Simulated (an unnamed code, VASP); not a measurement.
# PtSe2 in two plane-wave programs, part 2 of 2

Wanted: the spread between two codes on one cell, functional and k mesh. The cell is generated by rule, not measured, and may not be a known phase. The cell is taken from a series of runs on this material, whose earlier steps may have relaxed, scaled, displaced or heated it; both programs get it as it stands.

VASP 6.6.1 and the unnamed code.

So far. Step 2 (VASP: single point, LDA, pair 1): The run ends at a pressure of -1.17 GPa, with forces up to 0.82 eV/Å. Step 3 (unnamed code: single point, LDA, pair 1): The run ends at a pressure of -1.42 GPa, with forces up to 0.81 eV/Å.

**5. VASP: single point, LDA, pair 2**

Level of this step: LDA; plane waves and PAW (Pt, Se); invented cell (VASP).

With cell and atoms fixed, the geometry can't cause a difference; cores, projectors, grids and the points listed under the comparison can.

INCAR

```
SYSTEM = PtSe2
PREC = Accurate
ENCUT = 500
EDIFF = 1E-06
NELM = 120
ISMEAR = 1
SIGMA = 0.2
LREAL = .FALSE.
ALGO = Normal
GGA = PW92
NBANDS = 56
LASPH = .TRUE.
LORBIT = 11
LWAVE = .FALSE.
LCHARG = .FALSE.
ISIF = 2
GGA_COMPAT = .FALSE.
KPAR = 2
```

POSCAR

```
PtSe2
1.0
    0.0000000000      0.0000000000      3.9630057640
    5.6340289577      0.0000000000      0.0000000000
    0.0000000000     11.2680579154      0.0000000000
Pt Se
4 8
Direct
    0.0000000000      0.0232522395      0.0104231592
    0.0000000000      0.9767477605      0.4895768408
    0.5000000000      0.5153781661      0.2431065103
    0.5000000000      0.4846218339      0.7568934897
    0.0000000000      0.2711693646      0.1766313971
    0.0000000000      0.3485734833      0.6332400269
    0.0000000000      0.6608754162      0.3582725652
    0.0000000000      0.7193817359      0.8318560108
    0.5000000000      0.7553717034      0.0658697512
    0.5000000000      0.8643711446      0.6242588248
    0.5000000000      0.2383791461      0.4285169930
    0.5000000000      0.1418780060      0.8813544310
```

KPOINTS

```
Automatic mesh
0
Gamma
10 6 4
0 0 0
```

PAW data sets: Pt and Se (LDA family, release 64).

On the command line:

```bash
$ mpirun -np 2 vasp_std
```

Numbers of over 12 decimals in the logs are rounded to 6 here.

What it wrote:

```text
[banner, memory and clock lines left out]
running    2 mpi-ranks, on    1 nodes
[...]
[... a notice as in an earlier step ...]

 LDA part: xc-table for (Slater(with rela. corr.)+PW92), standard interpolation
 POSCAR, INCAR and KPOINTS ok, starting setup
[...]
entering main loop
       N       E                     dE             d eps       ncg     rms          rms(c)
DAV:   1     0.503411169086E+03    0.50341E+03   -0.38929E+04  9416   0.136E+03
DAV:   2    -0.293796172856E+02   -0.53279E+03   -0.51327E+03 11008   0.261E+02
DAV:   3    -0.673769314588E+02   -0.37997E+02   -0.36625E+02 11176   0.661E+01
DAV:   4    -0.682085459758E+02   -0.83161E+00   -0.82664E+00 10936   0.105E+01
[...]
DAV:  13    -0.646977479603E+02    0.20249E-04   -0.28082E-04 10552   0.107E-01    0.354E-02
DAV:  14    -0.646977393920E+02    0.85683E-05   -0.75258E-05 10464   0.538E-02    0.128E-02
DAV:  15    -0.646977394053E+02   -0.13300E-07   -0.84736E-06 10560   0.127E-02
   1 F= -.64697739E+02 E0= -.64698996E+02  d E =0.376984E-02
```

OUTCAR, selected parts (step 5):

```text
  Total       -0.8811458     -0.8783544     -7.8868359      2.1025134      0.0000000      0.0000000
  in kB       -5.6113258     -5.5935497    -50.2250683     13.3892581      0.0000000      0.0000000
  external PRESSURE =     -20.4766479 kB  Pullay stress =       0.0000000 kB

 POSITION                                       TOTAL-FORCE (eV/Angst)
 -----------------------------------------------------------------------------------
      0.13100      0.11745      0.00000        -1.009627     -1.107512      0.000000
      5.50303      5.51658      0.00000         1.574809      1.434442      0.000000
      2.90366      2.73934      1.98150        -0.139468     -0.012883      0.000000
      2.73037      8.52872      1.98150         0.613506     -0.637413      0.000000
      1.52778      1.99029      0.00000         0.078530      0.670666      0.000000
      1.96387      7.13539      0.00000         0.077795      0.018586      0.000000
      3.72339      4.03704      0.00000        -0.677615     -0.388642      0.000000
      4.05302      9.37340      0.00000        -0.201200      0.012477      0.000000
      4.25579      0.74222      1.98150         0.411140      0.060386      0.000000
      4.86989      7.03418      1.98150        -0.203992     -0.462872      0.000000
      1.34304      4.82855      1.98150        -0.478979     -0.159804      0.000000
      0.79934      9.93115      1.98150        -0.044897      0.572568      0.000000
 -----------------------------------------------------------------------------------
    total drift:                               -0.000008     -0.000172      0.000000

  FREE ENERGIE OF THE ION-ELECTRON SYSTEM (eV)
  ---------------------------------------------------
  free  energy   TOTEN  =       -64.6977394053 eV

  energy  without entropy=      -64.7015092470  energy(sigma->0) =      -64.69899602

[... 2 parts as in an earlier step ...]

[... 1 further part left out ...]
[key lines of the parts left out:]
E-fermi :   5.6453
```

The run ends at a pressure of -2.05 GPa, with forces up to 2.1 eV/Å.

**6. The unnamed code: single point, LDA, pair 2**

The same cell, functional (in two slightly different forms), mesh and smearing now go to the unnamed code, which takes its cutoff from its data sets.

The cell is taken from a series of runs on this material, whose earlier steps may have relaxed, scaled, displaced or heated it; both programs get it as it stands.

input.yaml

```yaml
crystal:
  lattice:
    - [0.0, 0.0, 3.963005764]
    - [5.6340289577, 0.0, 0.0]
    - [0.0, 11.2680579154, 0.0]
  atoms:
    - { symbol: Pt, position: [0.0, 0.0232522395, 0.0104231592] }
    - { symbol: Pt, position: [0.0, -0.0232522395, 0.4895768408] }
    - { symbol: Pt, position: [0.5, 0.5153781661, 0.2431065103] }
    - { symbol: Pt, position: [0.5, 0.4846218339, 0.7568934897] }
    - { symbol: Se, position: [0.0, 0.2711693646, 0.1766313971] }
    - { symbol: Se, position: [0.0, 0.3485734833, 0.6332400269] }
    - { symbol: Se, position: [0.0, 0.6608754162, 0.3582725652] }
    - { symbol: Se, position: [0.0, 0.7193817359, 0.8318560108] }
    - { symbol: Se, position: [0.5, 0.7553717034, 0.0658697512] }
    - { symbol: Se, position: [0.5, 0.8643711446, 0.6242588248] }
    - { symbol: Se, position: [0.5, 0.2383791461, 0.428516993] }
    - { symbol: Se, position: [0.5, 0.141878006, 0.881354431] }
kpoints:
  mp_grid: { grid: [10, 6, 4] }
hamiltonian:
  xc: lda
scf:
  occupations: { method: methfessel_paxton, width: 0.2 }
output:
  forces: true
  stress: true
  eigenvalues: true
```

On the command line:

```bash
$ dft run input.yaml --threads 8 --pin off --max-ram 14336MiB --backend cpu --events-out ev --progress --plain --runs-dir out
```

What it wrote:

```text
[...]
Crystal: 12 atoms, lattice volume = 251.590 Å³
Basis set: ecut = 420 eV, 4919 PW (Γ)
Bands: 120, of which v1, the nominal top of the filled ones, is band 100 counted from 1 (99 counted from 0)
Symmetry: 2 space group operations
[...]
k-points: 84 of 240 (time reversal used)
[...]
k-point 0: bands = [... 96 lower, 11.5565, 11.7383, 12.0940, 12.2544, 12.3949, 12.9705, 13.3236, 13.6426, ... 16 higher]
  k-point 1: bands = [... 96 lower, 11.4454, 11.6887, 11.8747, 12.1012, 12.4267, 12.9646, 13.3641, 13.5840, ... 16 higher]
  k-point 2: bands = [... 96 lower, 11.4637, 11.5991, 11.6383, 11.9443, 12.5080, 12.9574, 13.2600, 13.5218, ... 16 higher]
  k-point 83: bands = [... 96 lower, 10.9674, 11.3033, 11.3127, 11.5531, 12.0673, 12.1029, 12.3599, 12.7265, ... 16 higher]
[key lines of the parts left out:]
SCF converged after 8 iterations
Free energy (F): -92047.442218 eV
Fermi energy:    11.905063 eV
P = ⅓ Tr σ = -2.2912 GPa (-22.912 kbar)
```

Run time: 59 s. Hardware: 8 threads of Arm Neoverse N1, shared host; peak memory 2.4 GiB.

The run ends at a pressure of -2.29 GPa, with forces up to 2.1 eV/Å.

**7. Comparison**

What differs besides the data sets and the points named for the pairs above, as far as they apply: the data sets hold 200 valence electrons in the unnamed code (on its default PAW (the set named soft_2) files) and 88 in VASP. Total energies have different zeros and are not compared.

Both answers:

| quantity | unnamed code | VASP | difference |
| --- | --- | --- | --- |
| pressure (GPa) | -2.29 | -2.05 | -0.24 |

Forces on 8 of the 12 atoms, those with the largest forces and the largest differences (eV/Å; atoms numbered as in POSCAR):

| atom | unnamed code x, y, z | VASP x, y, z |
| --- | --- | --- |
| Pt1 | -1.004, -1.100, 0.000 | -1.010, -1.108, 0.000 |
| Pt2 | 1.569, 1.428, 0.000 | 1.575, 1.434, 0.000 |
| Pt4 | 0.609, -0.633, 0.000 | 0.614, -0.637, 0.000 |
| Se5 | 0.073, 0.660, 0.000 | 0.079, 0.671, 0.000 |
| Se7 | -0.670, -0.378, 0.000 | -0.678, -0.389, 0.000 |
| Se9 | 0.413, 0.074, 0.000 | 0.411, 0.060, 0.000 |
| Se10 | -0.208, -0.473, 0.000 | -0.204, -0.463, 0.000 |
| Se12 | -0.034, 0.573, 0.000 | -0.045, 0.573, 0.000 |

The forces differ by 6.2 meV/Å r.m.s., which is 1.2 % of the r.m.s. force of 0.519 eV/Å (both taken over all components).

**8. Outcome**

| Property | Result |
| --- | --- |
| r.m.s. force difference (single point, LDA, pair 1) | 2.0 % of the r.m.s. force |
| r.m.s. force difference (single point, LDA, pair 2) | 1.2 % of the r.m.s. force |

In words: The r.m.s. force difference is 2.0 % of the r.m.s. force (single point, LDA, pair 1), within the 3 % picked in this series as the mark of a large difference. The data sets hold unlike numbers of valence electrons (200 in the unnamed code and 88 in VASP), so part of the differences may come from the potentials. How closely two codes agree says nothing of how well the functional describes the real material.

[Lines on the potential files, build, host, timing and source positions are cut from VASP's logs without a mark.]

[Logs are printed without paths, hosts, clocks, repeated set-up lines and the standing remarks that a program may print on its own settings, such as how far it seeks lower states.]

[Hosts, paths, dates, database ids (printed as entryN), source tags and the programs' standing remarks are cut or masked in the printed files.]

[VASP runs that did not converge can be left out without a line of their own.]
